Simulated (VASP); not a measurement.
VASP input:

File KPOINTS:
```
Automatic mesh
0
Gamma
8 8 5
0 0 0
```

POSCAR:
```
MnSb
1
    1.9801703806    -3.4297557791     0.0000000000
    1.9801703806     3.4297557791     0.0000000000
    0.0000000000     0.0000000000     5.4579746101
Mn Sb
2 2
Direct
  0.0000000000   1.0000000000   0.5000000000
  0.0000000000   1.0000000000   0.0000000000
  0.3333330000   0.6666670000   0.2500000000
  0.6666670000   0.3333330000   0.7500000000
```

### INCAR
```
SYSTEM  =  MnSb
PREC  =  Accurate; ENCUT  =  400; LREAL  =  .FALSE.
LASPH  =  .TRUE.
EDIFF  =  1E-6; NELM  =  100; ALGO  =  Normal
LMAXMIX  =  4
ISMEAR  =  1; SIGMA  =  0.1
GGA  =  PS
MAGMOM  =  2*3.6 2*0.0
ISPIN  =  2
IBRION  =  2; NSW  =  60; ISIF  =  3
EDIFFG  =  -0.02
LWAVE  =  .FALSE.; LCHARG  =  .FALSE.; LORBIT  =  10
```

POTCAR, in this order: Mn_pv Sb (PBE.64 set). Program: vasp_std.

Task: Write an equivalent input for Quantum ESPRESSO's pw.x.

Result: One equivalent input (not run):
```
&CONTROL
  calculation = 'vc-relax'
  pseudo_dir = './pseudo'
  outdir = './out'
  tprnfor = .true.
  tstress = .true.
  nstep = 60
  forc_conv_thr = 0.00078
/
&SYSTEM
  ibrav = 0
  nat = 4
  ntyp = 2
  ecutwfc = 96
  occupations = 'smearing'
  smearing = 'methfessel-paxton'
  degauss = 0.00735
  input_dft = 'pbesol'
  nspin = 2
  starting_magnetization(1) = 0.36
/
&ELECTRONS
  conv_thr = 7.3e-08
  electron_maxstep = 100
/
&IONS
/
&CELL
/
ATOMIC_SPECIES
  Mn 54.938 Mn.upf
  Sb 121.760 Sb.upf
CELL_PARAMETERS angstrom
     1.9801704   -3.4297558    0.0000000
     1.9801704    3.4297558    0.0000000
     0.0000000    0.0000000    5.4579746
ATOMIC_POSITIONS crystal
  Mn   0.0000000  1.0000000  0.5000000
  Mn   0.0000000  1.0000000  0.0000000
  Sb   0.3333330  0.6666670  0.2500000
  Sb   0.6666670  0.3333330  0.7500000
K_POINTS automatic
  8 8 5 0 0 0
```
What does not carry over: the potentials are each code's own (VASP's PAW set, PseudoDojo norm-conserving files in pw.x), so ENCUT and ecutwfc are chosen apart and not converted; conv_thr bounds pw.x's estimated SCF error, while EDIFF bounds the energy change between steps; starting_magnetization is a fraction of the valence charge and MAGMOM a moment in μB, so they match only roughly; forc_conv_thr acts on force components and is met together with etot_conv_thr.

The compound is MnSb in the NiAs type structure. This run relaxes it. Symmetry was kept, so distortions that lower it aren't found. The start is the result of an earlier pass.
